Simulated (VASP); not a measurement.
OSZICAR of a VASP run on HgS (zinc blende):

File OSZICAR:
```
       N       E                     dE             d eps       ncg     rms          rms(c)
DAV:   1     0.997767804506E+02    0.99777E+02   -0.75196E+03   520   0.997E+02
DAV:   2    -0.773645866695E+00   -0.10055E+03   -0.96489E+02   595   0.264E+02
DAV:   3    -0.496771758651E+01   -0.41941E+01   -0.41762E+01   615   0.557E+01
DAV:   4    -0.499959826604E+01   -0.31881E-01   -0.31875E-01   600   0.501E+00
DAV:   5    -0.500007749578E+01   -0.47923E-03   -0.47923E-03   615   0.604E-01    0.963E+00
DAV:   6    -0.470368997460E+01    0.29639E+00   -0.33093E+00   770   0.280E+01    0.774E+00
DAV:   7    -0.459699563211E+01    0.10669E+00   -0.13992E+00   680   0.173E+01    0.126E+00
DAV:   8    -0.456208832985E+01    0.34907E-01   -0.34693E-01   653   0.100E+01    0.160E+00
DAV:   9    -0.455349921292E+01    0.85891E-02   -0.95411E-02   637   0.504E+00    0.406E-01
DAV:  10    -0.455150781548E+01    0.19914E-02   -0.21967E-02   642   0.248E+00    0.326E-01
DAV:  11    -0.455106082177E+01    0.44699E-03   -0.53074E-03   619   0.121E+00    0.116E-01
DAV:  12    -0.455096258461E+01    0.98237E-04   -0.11595E-03   662   0.566E-01    0.611E-02
DAV:  13    -0.455094167527E+01    0.20909E-04   -0.26820E-04   636   0.271E-01    0.357E-02
DAV:  14    -0.455093700769E+01    0.46676E-05   -0.58510E-05   631   0.126E-01    0.142E-02
DAV:  15    -0.455093606492E+01    0.94278E-06   -0.13329E-05   616   0.604E-02    0.112E-02
DAV:  16    -0.455093580957E+01    0.25535E-06   -0.27475E-06   427   0.281E-02
   1 F= -.45509358E+01 E0= -.45508234E+01  d E =-.224873E-03
```

Q: Which electronic solver shows in the log?

A: It is blocked Davidson (ALGO = Normal, or the opening steps of other solvers). The INCAR had ALGO = Normal.

Q: Can the final energy be trusted as converged?

A: Self-consistency was reached. It stopped with EDIFF = 1E-6, NELM = 100 (PBE GGA, plane waves, VASP's PBE PAW potentials (set 64)).

The compound is HgS in the zinc blende structure, metacinnabar; cinnabar is the stable form. The cell was not relaxed at this level. The run is one of a series of settings (AMIX = 0.6, BMIX = 0.0001, IMIX = 1 against the base run), some of them coarse on purpose.
